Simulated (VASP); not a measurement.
Given:

```
Al
1.0
    0.00000     1.86543     1.86543
    1.86543     0.00000     1.86543
    1.86543     1.86543     0.00000
Al
1
Direct
  0.00000   0.00000   0.00000
```

Level of theory: PBEsol GGA, VASP's PBE PAW potentials (set 64) (plane waves; VASP). Settings: 500 eV cut-off, 17×17×17 Γ-centred mesh, first-order Methfessel-Paxton smearing of 0.10 eV, potentials Al.

### Question
The ions, cell shape and volume at an external pressure of 30.0 GPa are relaxed. Predict the relaxed structure.

### Answer

```
Al
1.0
    0.00000     1.86452     1.86452
    1.86452     0.00000     1.86452
    1.86452     1.86452     0.00000
Al
1
Direct
  0.00000   0.00000   0.00000
```
Space group Fm-3m (225), at a tolerance of 0.03 Å.

### Question
How do energy and volume change from the first to the last step?

### Answer
The energy (σ→0) changes by +3.6 meV/atom and the volume by -0.1 %, in 3 ionic steps.

```tsv
step	E(σ→0) (eV)	max force (eV/Å)	pressure (GPa)	volume (Å³)
1	-3.8497	0.000	29.71	12.98
2	-3.8414	0.000	30.39	12.94
3	-3.8462	0.000	30.00	12.96
```

The compound is Al in the fcc structure. This run relaxes it under an external pressure of 30 GPa. Symmetry was kept, so distortions that lower it aren't found.
